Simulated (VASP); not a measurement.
Data:

```xyz
2
Lattice="0.0000 1.7783 1.7783 1.7783 0.0000 1.7783 1.7783 1.7783 0.0000" Properties=species:S:1:pos:R:3 pbc="T T T"
C      0.0000     0.0000     0.0000
C      0.8892     0.8892     0.8892
```

Computed with PBEsol GGA, VASP's PBE PAW potentials (set 64) (plane waves; VASP 6.6.1). Run with 600 eV cut-off, 14×14×14 Γ-centred mesh, Gaussian smearing of 0.050 eV, potentials C.

Stress in GPa, positive for a compressed cell; the cube axes lie along x, y and z, and the ions stay on their sites.

```csv
strain,σxx,σyy,σzz
none,-0.64,-0.64,-0.64
εzz = +0.5 %,-1.32,-1.32,-5.95
εzz = -0.5 %,0.08,0.08,4.73
εzz = +1.0 %,-1.96,-1.96,-11.19
εzz = -1.0 %,0.85,0.85,10.18
εzz = +1.5 %,-2.55,-2.55,-16.36
εzz = -1.5 %,1.66,1.66,15.69
εzz = +2.0 %,-3.09,-3.09,-21.46
εzz = -2.0 %,2.53,2.53,21.28
```

Question: Fit C11 and C12 to these rows, and predict the stress for εzz = +3.0 %.

Answer: Least squares on Δσ_i = −C11 ε_i − C12 (ε_j + ε_k) over all components shown gives C11 = 1068 GPa and C12 = 140 GPa, and so σxx, σyy, σzz = -4.85, -4.85, -32.69 GPa. The run gave -4.07, -4.07, -31.46 GPa; the difference holds the non-linear terms and numerical noise.

Left out are shears, moved atoms, failed runs and, from the fit, strains over 2.5 %.

The compound is C in the diamond structure.
